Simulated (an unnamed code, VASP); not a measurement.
# SnO2: VASP beside the unnamed code

Aim: how closely do two programs agree when they are given the same cell, functional and k mesh? The cell is taken from a series of runs on this material, whose earlier steps may have relaxed, scaled, displaced or heated it; both programs get it as it stands.

Method: plane waves, with VASP 6.6.1 beside it; PBE, in the unnamed code.

### Step 1. Starting point

The cell holds 3 atoms: 1 Sn and 2 O. Cell: a = 3.228 Å, b = 3.228 Å, c = 28.308 Å, α = 90.0°, β = 90.0°, γ = 120.0°. Vacuum lies along c.

Coordinates:

```xyz
3
Lattice="3.2275 0.0000 0.0000 -1.6138 2.7951 0.0000 0.0000 0.0000 28.3080" Properties=species:S:1:pos:R:3
Sn    0.0000    0.0000   10.0000
O     0.0000    1.8634   11.0117
O     1.6138    0.9317    8.9883
```

### Step 2. VASP: zone-centre phonons, PBE

Second derivatives magnify differences that forces hide, and they need a tight electronic threshold.

Lines of VASP's logs that name or quote its potential files are left out.

INCAR reads:

```
SYSTEM = SnO2
PREC = Accurate
ENCUT = 600
EDIFF = 1E-08
NELM = 120
ISMEAR = 0
SIGMA = 0.01
LREAL = .FALSE.
ALGO = Normal
GGA = PE
NBANDS = 19
LORBIT = 11
LWAVE = .FALSE.
LCHARG = .FALSE.
ISIF = 2
IBRION = 8
LASPH = .TRUE.
GGA_COMPAT = .FALSE.
EFERMI = MIDGAP
NELMDL = -8
KPAR = 2
```

POSCAR reads:

```
SnO2
1.0
    3.2275255344      0.0000000000      0.0000000000
   -1.6137627672      2.7951191042      0.0000000000
    0.0000000000      0.0000000000     28.3080000000
Sn O
1 2
Direct
    0.0000000000      0.0000000000      0.3532570298
    0.3333333333      0.6666666667      0.3889969845
    0.6666666667      0.3333333333      0.3175170751
```

KPOINTS reads:

```
Automatic mesh
0
Gamma
12 12 1
0 0 0
```

Potentials, in the order of the species: Sn_d and O (PBE family, release 64).

Command:

```console
$ mpirun -np 2 vasp_std
```

Numbers of over 12 decimals in the logs are rounded to 6 here.

What it wrote:

```text
[banner, memory and clock lines left out]
running    2 mpi-ranks, on    1 nodes
 distrk:  each k-point on    1 cores,    2 groups
 distr:  one band on    1 cores,    1 groups

 POSCAR found type information on POSCAR SnO
 POSCAR found :  2 types and       3 ions
 LDA part: xc-table for (Slater+PW92), standard interpolation
 POSCAR, INCAR and KPOINTS ok, starting setup
 FFT: planning ... GRIDC
 FFT: planning ... GRID_SOFT
 FFT: planning ... GRID
 WAVECAR not read
 entering main loop
       N       E                     dE             d eps       ncg     rms          rms(c)
DAV:   1     0.251676775304E+03    0.25168E+03   -0.12210E+04   802   0.123E+03
DAV:   2     0.174536098442E+02   -0.23422E+03   -0.22521E+03   997   0.282E+02
DAV:   3    -0.203947913485E+02   -0.37848E+02   -0.37757E+02   972   0.134E+02
DAV:   4    -0.211705351850E+02   -0.77574E+00   -0.77518E+00   984   0.237E+01
DAV:   5    -0.211855441236E+02   -0.15009E-01   -0.15008E-01   961   0.296E+00
DAV:   6    -0.211859991365E+02   -0.45501E-03   -0.45501E-03   986   0.511E-01
DAV:   7    -0.211860138325E+02   -0.14696E-04   -0.14696E-04  1079   0.835E-02
DAV:   8    -0.211860139391E+02   -0.10660E-06   -0.10662E-06  1007   0.714E-03    0.107E+01
DAV:   9    -0.182028745560E+02    0.29831E+01   -0.14041E+01  1135   0.604E+01    0.445E+00
DAV:  10    -0.182095404134E+02   -0.66659E-02   -0.78495E-01   746   0.686E+00    0.226E+00
DAV:  11    -0.181894238066E+02    0.20117E-01   -0.89411E-02   867   0.308E+00    0.729E-01
DAV:  12    -0.181861854401E+02    0.32384E-02   -0.16368E-02  1097   0.200E+00    0.106E-01
DAV:  13    -0.181867762210E+02   -0.59078E-03   -0.22396E-03   868   0.472E-01    0.442E-02
DAV:  14    -0.181868157011E+02   -0.39480E-04   -0.19709E-04  1107   0.154E-01    0.179E-02
[...]
DAV:  20    -0.181870950469E+02   -0.15080E-04   -0.34384E-07   913   0.268E-03    0.124E-03
DAV:  21    -0.181871051695E+02   -0.10123E-04   -0.51288E-07   967   0.449E-03    0.450E-04
DAV:  22    -0.181871067015E+02   -0.15320E-05   -0.16317E-08   900   0.137E-03    0.180E-04
DAV:  23    -0.181871081008E+02   -0.13992E-05   -0.12397E-08   743   0.608E-04    0.776E-05
DAV:  24    -0.181871086636E+02   -0.56286E-06   -0.47556E-09   755   0.387E-04    0.416E-05
DAV:  25    -0.181871088407E+02   -0.17708E-06   -0.18341E-09   741   0.198E-04    0.264E-05
DAV:  26    -0.181871088538E+02   -0.13103E-07    0.39591E-11   774   0.759E-05    0.130E-05
DAV:  27    -0.181871088573E+02   -0.34834E-08    0.92574E-11   718   0.518E-05
   1 F= -.18187109E+02 E0= -.18187109E+02  d E =0.000000E+00
 Linear response reoptimize wavefunctions to high precision
DAV:   1    -0.181871088622E+02   -0.49499E-08    0.11680E-10   724   0.255E-05
DAV:   2    -0.181871088622E+02    0.90949E-11    0.12206E-10   732   0.106E-05
 Linear response DOF=           4
 Linear response progress:
  Degree of freedom:   1/  4
       N       E                     dE             d eps       ncg     rms          rms(c)
RMM:   1    -0.199806507076E+00   -0.19981E+00    0.19434E+00  2121   0.177E+01
RMM:   2    -0.206299844584E+00   -0.64933E-02   -0.19097E-02  2987   0.113E+00    0.956E-02
RMM:   3    -0.206008271673E+00    0.29157E-03   -0.14928E-03  3081   0.274E-01    0.539E-02
RMM:   4    -0.205575455063E+00    0.43282E-03   -0.15400E-04  3154   0.935E-02    0.282E-02
RMM:   5    -0.205394556553E+00    0.18090E-03   -0.34099E-05  3218   0.428E-02    0.675E-03
RMM:   6    -0.205380955803E+00    0.13601E-04   -0.46225E-06  3450   0.157E-02    0.187E-03
RMM:   7    -0.205392062265E+00   -0.11106E-04   -0.17693E-06  3510   0.554E-03    0.430E-04
RMM:   8    -0.205392440957E+00   -0.37869E-06   -0.91270E-07  3536   0.217E-03    0.111E-04
RMM:   9    -0.205393048879E+00   -0.60792E-06   -0.43132E-07  3540   0.976E-04    0.505E-05
RMM:  10    -0.205393239637E+00   -0.19076E-06   -0.10681E-07  3649   0.493E-04    0.695E-06
RMM:  11    -0.205393203758E+00    0.35879E-07   -0.45962E-08  3640   0.278E-04    0.497E-06
RMM:  12    -0.205393195652E+00    0.81064E-08    0.44556E-09  3555   0.180E-04    0.253E-06
 first order change of Fermi-energy   0.84283E-04
 force on displaced ion       1 direction 1 : -13.758   0.000   0.000
 Linear response progress:
  Degree of freedom:   2/  4
       N       E                     dE             d eps       ncg     rms          rms(c)
RMM:   1    -0.242969007997E+00   -0.24297E+00    0.21434E+00   961   0.190E+01
RMM:   2    -0.247846189510E+00   -0.48772E-02   -0.23201E-02  1350   0.121E+00    0.139E-01
RMM:   3    -0.245965882349E+00    0.18803E-02   -0.22131E-03  1449   0.346E-01    0.972E-02
RMM:   4    -0.244363984287E+00    0.16019E-02   -0.10920E-03  1442   0.223E-01    0.372E-02
RMM:   5    -0.243981635418E+00    0.38235E-03   -0.17752E-04  1504   0.770E-02    0.208E-02
RMM:   6    -0.243917617277E+00    0.64018E-04   -0.41144E-05  1431   0.369E-02    0.865E-03
RMM:   7    -0.243978648178E+00   -0.61031E-04   -0.60094E-06  1468   0.136E-02    0.259E-03
RMM:   8    -0.244003076051E+00   -0.24428E-04   -0.10875E-05  1443   0.118E-02    0.156E-03
RMM:   9    -0.243992772430E+00    0.10304E-04   -0.38034E-06  1503   0.649E-03    0.954E-04
RMM:  10    -0.244001422842E+00   -0.86504E-05   -0.11748E-06  1399   0.358E-03    0.364E-04
RMM:  11    -0.243998459324E+00    0.29635E-05   -0.71481E-07  1461   0.208E-03    0.395E-04
RMM:  12    -0.243999696621E+00   -0.12373E-05   -0.24532E-08  1488   0.129E-03    0.115E-04
RMM:  13    -0.243999996084E+00   -0.29946E-06   -0.23286E-07  1509   0.546E-04    0.982E-05
RMM:  14    -0.243999959681E+00    0.36404E-07    0.13794E-07  1477   0.428E-04    0.420E-05
RMM:  15    -0.243999924388E+00    0.35293E-07   -0.36242E-07  1531   0.175E-04    0.225E-05
RMM:  16    -0.243999939263E+00   -0.14875E-07   -0.39398E-08  1450   0.185E-04    0.221E-05
RMM:  17    -0.243999972955E+00   -0.33692E-07   -0.30718E-08  1522   0.836E-05    0.533E-06
RMM:  18    -0.243999964413E+00    0.85421E-08   -0.14334E-09  1425   0.828E-05    0.591E-06
 first order change of Fermi-energy   0.30486E-04
 force on displaced ion       1 direction 3 :  -0.000  -0.000 -25.222
 Linear response progress:
  Degree of freedom:   3/  4
       N       E                     dE             d eps       ncg     rms          rms(c)
RMM:   1    -0.370437882921E+00   -0.37044E+00    0.24068E-01  6051   0.402E+00
RMM:   2    -0.355637151005E+00    0.14801E-01   -0.10632E-02  4766   0.112E+00    0.155E-01
RMM:   3    -0.357628725057E+00   -0.19916E-02   -0.15539E-03  5069   0.302E-01    0.837E-02
RMM:   4    -0.359254036720E+00   -0.16253E-02   -0.49544E-04  4890   0.162E-01    0.176E-02
RMM:   5    -0.359265867513E+00   -0.11831E-04   -0.39387E-05  5559   0.419E-02    0.854E-03
RMM:   6    -0.359165266021E+00    0.10060E-03   -0.78461E-06  5627   0.178E-02    0.177E-03
RMM:   7    -0.359193646851E+00   -0.28381E-04   -0.76127E-07  5731   0.521E-03    0.864E-04
RMM:   8    -0.359185330510E+00    0.83163E-05   -0.20776E-07  5803   0.206E-03    0.159E-04
RMM:   9    -0.359185759284E+00   -0.42877E-06   -0.32169E-07  6111   0.651E-04    0.856E-05
RMM:  10    -0.359186806689E+00   -0.10474E-05    0.28599E-07  5908   0.260E-04    0.138E-05
RMM:  11    -0.359186818858E+00   -0.12168E-07    0.64388E-08  6170   0.101E-04    0.491E-06
RMM:  12    -0.359186867875E+00   -0.49017E-07   -0.34297E-08  5985   0.558E-05    0.252E-06
RMM:  13    -0.359186845409E+00    0.22466E-07   -0.80466E-08  6061   0.391E-05    0.646E-07
RMM:  14    -0.359186853491E+00   -0.80820E-08   -0.24671E-08  5414   0.327E-05    0.280E-07
 first order change of Fermi-energy  -0.82075E-04
 force on displaced ion       2 direction 1 :  -8.962  -0.000   0.000
 Linear response progress:
  Degree of freedom:   4/  4
       N       E                     dE             d eps       ncg     rms          rms(c)
RMM:   1    -0.409689940398E+00   -0.40969E+00    0.20811E-01  1502   0.413E+00
RMM:   2    -0.396624115075E+00    0.13066E-01   -0.13767E-02  1268   0.997E-01    0.190E-01
RMM:   3    -0.397486265678E+00   -0.86215E-03   -0.21726E-03  1393   0.319E-01    0.816E-02
RMM:   4    -0.398137573575E+00   -0.65131E-03   -0.32960E-04  1370   0.130E-01    0.391E-02
RMM:   5    -0.398548006233E+00   -0.41043E-03   -0.18658E-04  1437   0.861E-02    0.120E-02
RMM:   6    -0.398522315947E+00    0.25690E-04   -0.91092E-06  1476   0.213E-02    0.733E-03
RMM:   7    -0.398377387106E+00    0.14493E-03   -0.38064E-06  1321   0.128E-02    0.206E-03
RMM:   8    -0.398372282659E+00    0.51044E-05   -0.73909E-07  1386   0.503E-03    0.155E-03
RMM:   9    -0.398334025284E+00    0.38257E-04   -0.26085E-06  1422   0.597E-03    0.641E-04
RMM:  10    -0.398319217532E+00    0.14808E-04   -0.74714E-07  1443   0.286E-03    0.382E-04
RMM:  11    -0.398308725351E+00    0.10492E-04   -0.42218E-07  1476   0.182E-03    0.247E-04
RMM:  12    -0.398305312958E+00    0.34124E-05   -0.39283E-07  1418   0.121E-03    0.109E-04
RMM:  13    -0.398304004475E+00    0.13085E-05    0.12004E-07  1563   0.526E-04    0.809E-05
RMM:  14    -0.398302670140E+00    0.13343E-05    0.53816E-08  1390   0.390E-04    0.372E-05
RMM:  15    -0.398302174568E+00    0.49557E-06    0.44114E-08  1526   0.178E-04    0.211E-05
RMM:  16    -0.398301877770E+00    0.29680E-06   -0.40096E-08  1389   0.153E-04    0.127E-05
RMM:  17    -0.398301714792E+00    0.16298E-06   -0.92405E-10  1463   0.125E-04    0.565E-06
RMM:  18    -0.398301675771E+00    0.39021E-07    0.35510E-08  1491   0.597E-05    0.321E-06
RMM:  19    -0.398301636826E+00    0.38945E-07    0.36262E-09  1464   0.567E-05    0.166E-06
RMM:  20    -0.398301614107E+00    0.22719E-07   -0.10582E-08  1468   0.397E-05    0.123E-06
RMM:  21    -0.398301612470E+00    0.16362E-08    0.99044E-09  1493   0.336E-05    0.644E-07
 first order change of Fermi-energy  -0.18579E+01
 force on displaced ion       2 direction 3 :  -0.000   0.000 -12.905
 Linear response finished
```

Hardware: 2 MPI ranks of Intel Xeon at 3.10GHz (Skylake/Cascade Lake), shared host.

Parts of OUTCAR (step 2):

```text
ion  position               nearest neighbor table
   1  0.000  0.000  0.353-   2 2.12   3 2.12   3 2.12   2 2.12   3 2.12   2 2.12
   2  0.333  0.667  0.389-   1 2.12   1 2.12   1 2.12
   3  0.667  0.333  0.318-   1 2.12   1 2.12   1 2.12

  LATTYP: Found a hexagonal cell.
 ALAT       =     3.2275255344
 C/A-ratio  =     8.7708059001

 Subroutine GETGRP returns: Found 12 space group operations
 (whereof  6 operations were pure point group operations)

The static configuration has the point symmetry C_3v.
 The point group associated with its full space group is D_3d.

 Found     19 irreducible k-points:

   k-points           NKPTS =     19   k-points in BZ     NKDIM =     19   number of bands    NBANDS=     19

   dimension x,y,z NGX =    28 NGY =   28 NGZ =  240
   dimension x,y,z NGXF=    56 NGYF=   56 NGZF=  480

   ENCUT  =  600.0 eV  44.10 Ry    6.64 a.u.   6.45  6.45 56.54*2*pi/ulx,y,z

   NELECT =      26.0000    total number of electrons

 k-points in reciprocal lattice and weights: Automatic mesh
   0.00000000  0.00000000  0.00000000       0.007
   0.08333333 -0.00000000  0.00000000       0.042
   0.16666667 -0.00000000  0.00000000       0.042
   0.25000000 -0.00000000  0.00000000       0.042
   0.33333333 -0.00000000  0.00000000       0.042
   0.41666667 -0.00000000  0.00000000       0.042
   0.50000000 -0.00000000  0.00000000       0.021
   0.08333333  0.08333333  0.00000000       0.042
   0.16666667  0.08333333  0.00000000       0.083
[...]
0.33333333  0.25000000  0.00000000       0.083
   0.33333333  0.33333333  0.00000000       0.014

 average (electrostatic) potential at core
       1-111.4727       2 -79.7190       3 -79.7190

  Total        0.1545283      0.1545283      0.0119352      0.0000000      0.0000000      0.0000000
  in kB        0.9694811      0.9694811      0.0748793      0.0000000      0.0000000      0.0000000
  external PRESSURE =       0.6712805 kB  Pullay stress =       0.0000000 kB

  energy-cutoff  :      600.00
  volume of cell :      255.38
      direct lattice vectors                 reciprocal lattice vectors
     3.227525534  0.000000000  0.000000000     0.309834884  0.178883254  0.000000000
    -1.613762767  2.795119104  0.000000000     0.000000000  0.357766508  0.000000000
     0.000000000  0.000000000 28.308000000     0.000000000  0.000000000  0.035325703

 POSITION                                       TOTAL-FORCE (eV/Angst)
 -----------------------------------------------------------------------------------
      0.00000      0.00000     10.00000        -0.000000      0.000000      0.000000
     -0.00000      1.86341     11.01173         0.000000      0.000000      0.048447
      1.61376      0.93171      8.98827        -0.000000     -0.000000     -0.048447
 -----------------------------------------------------------------------------------
    total drift:                               -0.000000     -0.000000      0.000067

 Eigenvectors and eigenvalues of the dynamical matrix
 ----------------------------------------------------

   1 f  =   15.638118 THz    98.257192 2PiTHz  521.631462 cm-1    64.674030 meV
             X         Y         Z           dx          dy          dz
      0.000000  0.000000 10.000000    -0.000000   -0.000000   -0.460803
     -0.000000  1.863413 11.011727    -0.000000   -0.000000    0.627559
      1.613763  0.931706  8.988273     0.000000    0.000000    0.627559

   2 f  =   14.199376 THz    89.217311 2PiTHz  473.640201 cm-1    58.723874 meV
             X         Y         Z           dx          dy          dz
      0.000000  0.000000 10.000000    -0.000000   -0.000000    0.000000
     -0.000000  1.863413 11.011727    -0.000000   -0.000000    0.707107
      1.613763  0.931706  8.988273     0.000000    0.000000   -0.707107

   3 f  =   12.976382 THz    81.533013 2PiTHz  432.845516 cm-1    53.665980 meV
             X         Y         Z           dx          dy          dz
      0.000000  0.000000 10.000000    -0.000000   -0.000000    0.000000
     -0.000000  1.863413 11.011727    -0.000005    0.707107    0.000000
      1.613763  0.931706  8.988273     0.000005   -0.707107    0.000000

   4 f  =   12.976382 THz    81.533013 2PiTHz  432.845516 cm-1    53.665980 meV
             X         Y         Z           dx          dy          dz
      0.000000  0.000000 10.000000    -0.000000    0.000000    0.000000
     -0.000000  1.863413 11.011727    -0.707107   -0.000005    0.000000
      1.613763  0.931706  8.988273     0.707107    0.000005    0.000000

   5 f  =   11.564087 THz    72.659301 2PiTHz  385.736418 cm-1    47.825199 meV
             X         Y         Z           dx          dy          dz
      0.000000  0.000000 10.000000    -0.000008    0.460235    0.000000
     -0.000000  1.863413 11.011727     0.000011   -0.627768    0.000000
      1.613763  0.931706  8.988273     0.000011   -0.627768    0.000000

   6 f  =   11.564087 THz    72.659301 2PiTHz  385.736418 cm-1    47.825199 meV
             X         Y         Z           dx          dy          dz
      0.000000  0.000000 10.000000     0.460235    0.000008   -0.000000
     -0.000000  1.863413 11.011727    -0.627768   -0.000011   -0.000000
      1.613763  0.931706  8.988273    -0.627768   -0.000011   -0.000000

   7 f/i=    0.000213 THz     0.001340 2PiTHz    0.007113 cm-1     0.000882 meV
             X         Y         Z           dx          dy          dz
      0.000000  0.000000 10.000000     0.000000   -0.000000    0.887502
     -0.000000  1.863413 11.011727     0.000000   -0.000000    0.325837
      1.613763  0.931706  8.988273     0.000000   -0.000000    0.325837

   8 f/i=    0.007249 THz     0.045545 2PiTHz    0.241793 cm-1     0.029978 meV
             X         Y         Z           dx          dy          dz
      0.000000  0.000000 10.000000    -0.809885   -0.363691   -0.000000
     -0.000000  1.863413 11.011727    -0.296875   -0.133316   -0.000000
      1.613763  0.931706  8.988273    -0.296875   -0.133316   -0.000000

   9 f/i=    0.007249 THz     0.045545 2PiTHz    0.241793 cm-1     0.029978 meV
             X         Y         Z           dx          dy          dz
      0.000000  0.000000 10.000000     0.363691   -0.809885   -0.000000
     -0.000000  1.863413 11.011727     0.133316   -0.296875   -0.000000
      1.613763  0.931706  8.988273     0.133316   -0.296875   -0.000000

 ELASTIC MODULI CONTR FROM IONIC RELAXATION (kBar)
 Direction    XX          YY          ZZ          XY          YZ          ZX
 --------------------------------------------------------------------------------
 XX         -90.5859    -89.9483   -123.2745      0.0000      6.8982     -0.0000
 YY         -89.9483    -90.5859   -123.2745      0.0000     -6.8982     -0.0000
 ZZ        -123.2745   -123.2745   -168.3514      0.0000      0.0000     -0.0000
 XY           0.0000      0.0000      0.0000     -0.3188     -0.0000      6.5386
 YZ           6.8982     -6.8982      0.0000     -0.0000   -149.2660      0.0000
 ZX          -0.0000     -0.0000     -0.0000      6.5386      0.0000   -134.1106
 --------------------------------------------------------------------------------
```

(Part 1 of 2 ends here.)

[Lines on the potential files, build, host, timing and source positions are cut from VASP's logs without a mark.]

[Logs are printed without paths, hosts, clocks, repeated set-up lines and the standing remarks that a program may print on its own settings, such as how far it seeks lower states.]

[Hosts, paths, dates, database ids (printed as entryN), source tags and the programs' standing remarks are cut or masked in the printed files.]

[VASP runs that did not converge can be left out without a line of their own.]
